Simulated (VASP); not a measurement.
# LaP (F-43m) in VASP: a series of runs

LaP is run at these levels: PBE, r2SCAN, PBEsol; tasks: relaxation of cell and atoms, single point.

Everything below comes from runs of VASP 6.6.1. Logs are shortened: lines on timing, memory, paths and dates and some standing lists are left out, and cuts for length are marked.

## 1. The cell of the first run

The structure is cubic, space group F-43m (No. 216). Conventional cell: a = 7.025 Å, b = 7.025 Å, c = 7.025 Å, α = 90.00°, β = 90.00°, γ = 90.00°. Within 4.0 Å of La (site symmetry -43m) lie 4 P at 3.04 Å. P (site symmetry -43m) has 4 La at 3.04 Å within 4.0 Å.

## 2. Relaxation of cell and atoms, PBE

INCAR reads:

```
ALGO = Normal ; EDIFF = 1E-7
EDIFFG = -0.005 ; ENCUT = 500
GGA = PE ; GGA_COMPAT = F
IBRION = 2 ; ISIF = 3
ISMEAR = -1 ; LASPH = T
LCHARG = F ; LMAXMIX = 6
LREAL = F ; LWAVE = F
NELM = 200 ; NELMIN = 4
NSW = 80 ; PREC = Accurate
SIGMA = 0.02
```

KPOINTS reads:

```
k-points
0
Gamma
  6 6 6
```

POSCAR reads:

```
LaP
1.0
    0.0000000000      3.5124835677      3.5124835677
    3.5124835677      0.0000000000      3.5124835677
    3.5124835677      3.5124835677      0.0000000000
La P
1 1
Direct
    0.0000000000      0.0000000000      0.0000000000
    0.2500000000      0.2500000000      0.2500000000
```

Potentials or basis: VASP PAW PBE potentials, release 64 (La, P).

On the command line:

```console
cat potpaw_PBE.64/La/POTCAR potpaw_PBE.64/P/POTCAR > POTCAR
mpirun -np 1 vasp_std > vasp.out
```

OUTCAR:

```text
EDIFF = 1E-7
   EDIFFG = -0.005
   ENCUT = 500
   GGA = PE
   IBRION = 2
   ISIF = 3
   ISMEAR = -1
   LASPH = T
   LREAL = F
   NELM = 200
   NELMIN = 4
   NSW = 80
   PREC = Accurate

 ion  position               nearest neighbor table
   1  0.000  0.000  0.000-   2 3.04   2 3.04   2 3.04   2 3.04
   2  0.250  0.250  0.250-   1 3.04   1 3.04   1 3.04   1 3.04

  LATTYP: Found a face centered cubic cell.
 ALAT       =     7.0249671354

  Lattice vectors:

 A1 = (   0.0000000000,   3.5124835677,   3.5124835677)
 A2 = (   3.5124835677,   0.0000000000,   3.5124835677)
 A3 = (   3.5124835677,   3.5124835677,   0.0000000000)

Analysis of symmetry for initial positions (statically):
=====================================================================
 Subroutine PRICEL returns:
 Original cell was already a primitive cell.

 Routine SETGRP: Setting up the symmetry group for a
 face centered cubic supercell.

 Subroutine GETGRP returns: Found 24 space group operations
 (whereof 24 operations were pure point group operations)
 out of a pool of 48 trial point group operations.

The static configuration has the point symmetry T_d .

Analysis of symmetry for dynamics (positions and initial velocities):
=====================================================================
 Subroutine PRICEL returns:
 Original cell was already a primitive cell.

 Routine SETGRP: Setting up the symmetry group for a
 face centered cubic supercell.

 Subroutine GETGRP returns: Found 24 space group operations
 (whereof 24 operations were pure point group operations)
 out of a pool of 48 trial point group operations.

The dynamic configuration has the point symmetry T_d .

 Subroutine INISYM returns: Found 24 space group operations
 (whereof 24 operations are pure point group operations),
 and found     1 'primitive' translations

----------------------------------------------------------------------------------------

                                     Primitive cell

  volume of cell :      86.6708

  direct lattice vectors                    reciprocal lattice vectors
     0.000000000  3.512483568  3.512483568    -0.142349420  0.142349420  0.142349420
     3.512483568  0.000000000  3.512483568     0.142349420 -0.142349420  0.142349420
     3.512483568  3.512483568  0.000000000     0.142349420  0.142349420 -0.142349420

  length of vectors
     4.967401899  4.967401899  4.967401899     0.246556429  0.246556429  0.246556429

  position of ions in fractional coordinates (direct lattice)
     0.000000000  0.000000000  0.000000000
     0.250000000  0.250000000  0.250000000

  ion indices of the primitive-cell ions
   primitive index   ion index
                 1           1
                 2           2

----------------------------------------------------------------------------------------

 KPOINTS: k-points

Automatic generation of k-mesh.
 Grid dimensions read from file:
 generate k-points for:    6    6    6

 Generating k-lattice:

  Cartesian coordinates                     Fractional coordinates (reciprocal lattice)
    -0.023724903  0.023724903  0.023724903     0.166666667  0.000000000  0.000000000
     0.023724903 -0.023724903  0.023724903     0.000000000  0.166666667  0.000000000
     0.023724903  0.023724903 -0.023724903     0.000000000  0.000000000  0.166666667

  Length of vectors
     0.041092738  0.041092738  0.041092738

  Shift w.r.t. Gamma in fractional coordinates (k-lattice)
     0.000000000  0.000000000  0.000000000

 Subroutine IBZKPT returns following result:
 ===========================================

 Found     16 irreducible k-points:

 Following reciprocal coordinates:
            Coordinates               Weight
  0.000000  0.000000  0.000000      1.000000
  0.166667  0.000000  0.000000      8.000000
  0.333333  0.000000  0.000000      8.000000
  0.500000  0.000000  0.000000      4.000000
  0.166667  0.166667  0.000000      6.000000
  0.333333  0.166667  0.000000     24.000000
[... 8 lines left out ...]
 -0.333333  0.333333  0.166667     24.000000
 -0.333333  0.500000  0.166667     12.000000
   k-points           NKPTS =     16   k-points in BZ     NKDIM =     16   number of bands    NBANDS=     12
   number of dos      NEDOS =    301   number of ions     NIONS =      2
   total plane-waves  NPLWV =  46656
   dimension x,y,z NGX =    36 NGY =   36 NGZ =   36
   dimension x,y,z NGXF=    72 NGYF=   72 NGZF=   72
   ions per type =               1   1
   NGX,Y,Z   is equivalent  to a cutoff of  12.05, 12.05, 12.05 a.u.
   NGXF,Y,Z  is equivalent  to a cutoff of  24.10, 24.10, 24.10 a.u.
 SYSTEM =  unknown system
   PREC   = accura    normal or accurate (medium, high low for compatibility)
   ISTART =      0    job   : 0-new  1-cont  2-samecut
   ICHARG =      2    charge: 1-file 2-atom 10-const
   ISPIN  =      1    spin polarized calculation?
   LNONCOLLINEAR =      F non collinear calculations
   LSORBIT =      F    spin-orbit coupling
   LASPH  =      T    aspherical Exc in radial PAW
   ENCUT  =  500.0 eV  36.75 Ry    6.06 a.u.   9.06  9.06  9.06*2*pi/ulx,y,z
   NELM   =    200;   NELMIN=  4; NELMDL= -5     # of ELM steps
   EDIFF  = 0.1E-06   stopping-criterion for ELM
   LREAL  =      F    real-space projection
   EDIFFG = -.5E-02   stopping-criterion for IOM
   NSW    =     80    number of steps for IOM
   IBRION =      2    ionic relax: 0-MD 1-quasi-New 2-CG
   NFREE  =      1    steps in history (QN), initial steepest desc. (CG)
   ISIF   =      3    stress and relaxation
   ISYM   =      2    0-nonsym 1-usesym 2-fastsym
   POTIM  = 0.5000    time-step for ionic-motion
   TEBEG  =    0.0;   TEEND  =   0.0 temperature during run
   PSTRESS=    0.0 pullay stress
   NELECT =      16.0000    total number of electrons
   NUPDOWN=      -1.0000    fix difference up-down
   EMIN   =  10.00;   EMAX   =-10.00  energy-range for DOS
   EFERMI =   0.00;   METHOD = LEGACY
   ISMEAR =    -1;   SIGMA  =   0.02  broadening in eV -4-tet -1-fermi 0-gaus
   EFERMI_NEDOS =   21; number of points for ismear=-14 and -15
   IALGO  =     38    algorithm
   IMIX   =      4    mixing-type and parameters
     AMIX     =   0.40;   BMIX     =  1.00
     AMIX_MAG =   1.60;   BMIX_MAG =  1.00
  volume/ion in A,a.u.               =      43.34       292.44
  Fermi-wavevector in a.u.,A,eV,Ry     =   0.932160  1.761527 11.822409  0.868923
  Thomas-Fermi vector in A             =   2.058729
   LORBIT       =      0    0 simple, 1 ext, 2 COOP (PROOUT), +10 PAW based schemes
   GGA     = PE    functional components
   LHFCALC =     F    Hartree Fock is set to
   AEXX    =    0.0000 exact exchange contribution
   IVDW    =     0    specifies the selected vdW correction
   LEPSILON=     F    determine dielectric tensor
   LRPA    =     F    only Hartree local field effects (RPA)
 conjugate gradient relaxation of ions
 non-spin polarized calculation
  energy-cutoff  :      500.00
  volume of cell :       86.67
 maximum number of plane-waves:      2229
   NGX = 19   NGY = 19   NGZ = 19

--------------------------------------- Ionic step        1  -------------------------------------------

 number of electron      15.9999999 magnetization

 Free energy of the ion-electron system (eV)
  ---------------------------------------------------
  ext. energy  EPLUGINS =         0.00000000
  ---------------------------------------------------
  free energy    TOTEN  =       -12.23023065 eV

  energy without entropy =      -12.23023065  energy(sigma->0) =      -12.23023065

 E-fermi :   3.0613     XC(G=0):  -7.5703

 val. band max:        2.5353540845   @ k =  -0.3333   0.5000   0.1667
 cond. band min:       4.1258607707   @ k =   0.0000   0.0000   0.0000
 fundamental gap:      1.5905066863
 Fermi energy:         3.0612709803

 k-point     1 :       0.0000    0.0000    0.0000
  band No.  band energies     occupation
      1     -29.8474      2.00000
      2     -13.4470      2.00000
      3     -13.4470      2.00000
      4     -13.4470      2.00000
      5      -5.4953      2.00000
      6       1.6679      2.00000
      7       1.6679      2.00000
      8       1.6679      2.00000
      9       4.1259      0.00000
     10       4.8614      0.00000
     11       4.8621      0.00000
     12       4.8649      0.00000

 k-point     2 :       0.1667    0.0000    0.0000
  band No.  band energies     occupation
      1     -29.8460      2.00000
      2     -13.4824      2.00000
      3     -13.4514      2.00000
      4     -13.4514      2.00000
      5      -5.4026      2.00000
      6       1.5080      2.00000
      7       1.7518      2.00000
      8       1.7518      2.00000
      9       4.4418      0.00000
     10       4.8468      0.00000
     11       4.8482      0.00000
     12       4.8615      0.00000
[... 266 lines left out ...]
 POSITION                                       TOTAL-FORCE (eV/Angst)
 -----------------------------------------------------------------------------------
      6.48368      6.48368      6.48368         0.000000      0.000000      0.000000
      1.62092      1.62092      1.62092        -0.000000     -0.000000     -0.000000
 -----------------------------------------------------------------------------------
    total drift:                                0.000000      0.000000      0.000000

  FREE ENERGIE OF THE ION-ELECTRON SYSTEM (eV)
  ---------------------------------------------------
  free  energy   TOTEN  =       -12.4859897091 eV

  energy  without entropy=      -12.4859897091  energy(sigma->0) =      -12.48598971

--------------------------------------- Ionic step        3  -------------------------------------------

 number of electron      16.0000001 magnetization

 Free energy of the ion-electron system (eV)
  ---------------------------------------------------
  ext. energy  EPLUGINS =         0.00000000
  ---------------------------------------------------
  free energy    TOTEN  =       -12.52945462 eV

  energy without entropy =      -12.52945462  energy(sigma->0) =      -12.52945462

 E-fermi :   4.2331     XC(G=0):  -8.2290

 val. band max:        3.7718458220   @ k =  -0.3333   0.5000   0.1667
 cond. band min:       5.3179588536   @ k =  -0.3333   0.5000   0.1667
 fundamental gap:      1.5461130316
 Fermi energy:         4.2331134881

 k-point     1 :       0.0000    0.0000    0.0000
  band No.  band energies     occupation
      1     -28.0707      2.00000
      2     -11.7370      2.00000
      3     -11.7370      2.00000
      4     -11.7370      2.00000
      5      -4.6096      2.00000
      6       2.5468      2.00000
      7       2.5468      2.00000
      8       2.5468      2.00000
      9       5.5499      0.00000
     10       6.6417      0.00000
     11       6.6417      0.00000
     12       6.6417      0.00000

 k-point     2 :       0.1667    0.0000    0.0000
  band No.  band energies     occupation
      1     -28.0670      2.00000
      2     -11.8182      2.00000
      3     -11.7463      2.00000
      4     -11.7463      2.00000
      5      -4.4557      2.00000
      6       2.4019      2.00000
      7       2.6590      2.00000
      8       2.6590      2.00000
      9       5.9574      0.00000
     10       6.4775      0.00000
     11       6.4775      0.00000
     12       6.6189      0.00000
[... 230 lines left out ...]
 POSITION                                       TOTAL-FORCE (eV/Angst)
 -----------------------------------------------------------------------------------
      0.00000      0.00000      0.00000        -0.000000     -0.000000     -0.000000
      1.65516      1.65516      1.65516         0.000000      0.000000      0.000000
 -----------------------------------------------------------------------------------
    total drift:                               -0.000000     -0.000000     -0.000000

  FREE ENERGIE OF THE ION-ELECTRON SYSTEM (eV)
  ---------------------------------------------------
  free  energy   TOTEN  =       -12.5294546241 eV

  energy  without entropy=      -12.5294546241  energy(sigma->0) =      -12.52945462

 reached required accuracy - stopping structural energy minimisation
```

It took 2.5 min on 1 thread of Intel Xeon 8481C, shared host; peak memory 0.23 GiB.

Results:

- Free energy: -12.5295 eV
- Relaxed volume: 36.28 Å³/atom
- Relaxed cell: a = 4.682 Å, b = 4.682 Å, c = 4.682 Å, α = 60.00°, β = 60.00°, γ = 60.00°
- Space group after relaxing (to 0.1 Å): F-43m (No. 216)
- Energy gained by relaxing: 149.6 meV/atom
- Ionic steps: 3
- Pressure after relaxing: 0.0 GPa
- Band gap on the k mesh: 1.55 eV

Step by step:
```csv
step,energy change (eV),largest force (eV/Å),pressure (GPa),volume (Å³)
1,0.0000,0.0000,-5.91,86.67
2,-0.2558,0.0000,3.29,68.14
3,-0.2992,0.0000,0.02,72.55
```

Final structure:
```cif
data_structure
_symmetry_space_group_name_H-M 'P 1'
_symmetry_Int_Tables_number 1
_cell_length_a 4.6815
_cell_length_b 4.6815
_cell_length_c 4.6815
_cell_angle_alpha 60.000
_cell_angle_beta 60.000
_cell_angle_gamma 60.000
_cell_volume 72.55
loop_
_atom_site_label
_atom_site_type_symbol
_atom_site_fract_x
_atom_site_fract_y
_atom_site_fract_z
_atom_site_occupancy
La1 La 0.00000 0.00000 0.00000 1
P1 P 0.25000 0.25000 0.25000 1
```

Caveat: the volume moved by over 15 % at a fixed basis, so the end points are rough; the structure was generated, so it needn't be the stable form of LaP; spin-orbit coupling is left out, which moves the levels of the heavy elements. A k mesh can miss the band edges.

## 3. Single point, r2SCAN

This run uses another cell than the first one, of 36.48 Å³/atom.

POSCAR reads:

```
LaP
1.0
    0.0000000000      3.3164089360      3.3164089360
    3.3164089360      0.0000000000      3.3164089360
    3.3164089360      3.3164089360      0.0000000000
La P
1 1
Direct
    0.0000000000      0.0000000000      0.0000000000
    0.2500000000      0.2500000000      0.2500000000
```

INCAR.step1 reads:

```
PREC     = Accurate       # precision mode
ENCUT    = 550            # plane-wave cutoff, eV
ISMEAR   = -1             # smearing method
SIGMA    = 0.02           # smearing width, eV
LREAL    = F              # projectors in reciprocal space
LASPH    = T              # aspherical terms in the spheres
NELM     = 200            # most SCF steps
NBANDS   = 15             # bands
GGA      = PE             # functional
ALGO     = Normal         # electronic algorithm
EDIFF    = 1E-5           # SCF threshold, eV
LWAVE    = T              # write WAVECAR
LCHARG   = F              # write CHGCAR
GGA_COMPAT= F            
LMAXMIX  = 6              # l up to which the mixer works
```

INCAR.step2 reads:

```
PREC     = Accurate       # precision mode
ENCUT    = 550            # plane-wave cutoff, eV
EDIFF    = 1E-6           # SCF threshold, eV
ISMEAR   = -1             # smearing method
SIGMA    = 0.02           # smearing width, eV
LREAL    = F              # projectors in reciprocal space
LASPH    = T              # aspherical terms in the spheres
NELM     = 200            # most SCF steps
ALGO     = Normal         # electronic algorithm
ISIF     = 2              # what is computed and relaxed
LWAVE    = F              # write WAVECAR
LCHARG   = F              # write CHGCAR
METAGGA  = R2SCAN         # meta-GGA
LMIXTAU  = T            
NBANDS   = 15             # bands
ISTART   = 1            
GGA_COMPAT= F            
LMAXMIX  = 6              # l up to which the mixer works
```

KPOINTS reads:

```
Automatic mesh
0
Gamma
  6 6 6
```

Potentials or basis: VASP PAW PBE potentials, release 64 (La, P).

On the command line:

```console
cat potpaw_PBE.64/La/POTCAR potpaw_PBE.64/P/POTCAR > POTCAR
cp INCAR.step1 INCAR
mpirun -np 1 vasp_std > vasp.out
cp INCAR.step2 INCAR
mpirun -np 1 vasp_std > vasp.out
```

Run time: 1.7 min. Hardware: 1 thread of Intel Xeon 8481C, shared host; peak memory 0.23 GiB.

The run converged. Its results:

| Item | Value |
| --- | --- |
| Free energy | -41.3913 eV |
| Pressure | -0.1 GPa |
| Band gap on the k mesh | 1.77 eV |

Levels at points of the mesh, in eV from the valence-band top:
```tsv
k point	band 6	band 7	band 8	band 9	band 10	band 11
(0.00, 0.00, 0.00)	-1.26	-1.26	-1.26	2.17	3.37	3.37
(0.50, 0.00, 0.00)	-1.09	-0.84	-0.84	2.88	3.17	3.18
(0.50, 0.50, 0.00)	-1.89	-0.01	-0.01	1.85	3.04	3.29
```

Caveat: the structure was generated, so it needn't be the stable form of LaP; the PAW data sets were made with another functional, which shifts forces and pressure a little; spin-orbit coupling is left out, which moves the levels of the heavy elements. A k mesh can miss the band edges.

(Part 1 of 2 ends here.)
